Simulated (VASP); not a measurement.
Given:

```
CELL_PARAMETERS angstrom
      2.83792     0.00000     0.01419
      0.00000     2.83792     0.00000
      0.01860     0.00000     3.72073
ATOMIC_POSITIONS crystal
  Cu 0.00000 0.00000 0.00000
  Au 0.50000 0.50000 0.50000
```

Level of theory: PBE GGA, VASP's PBE PAW potentials (set 64) (plane waves; VASP). Run with 480 eV cut-off, 12×12×10 Γ-centred mesh, first-order Methfessel-Paxton smearing of 0.10 eV, potentials Cu Au.

Question: Give the stress tensor in GPa (positive for a compressed cell).

Answer: 
```
 0.95   0.00  -0.64
 0.00   0.94   0.00
-0.64   0.00  -1.14
```
The pressure is its mean diagonal, 0.25 GPa.

The compound is CuAu in the L1_0 structure. This cell was strained or had an atom moved on purpose.
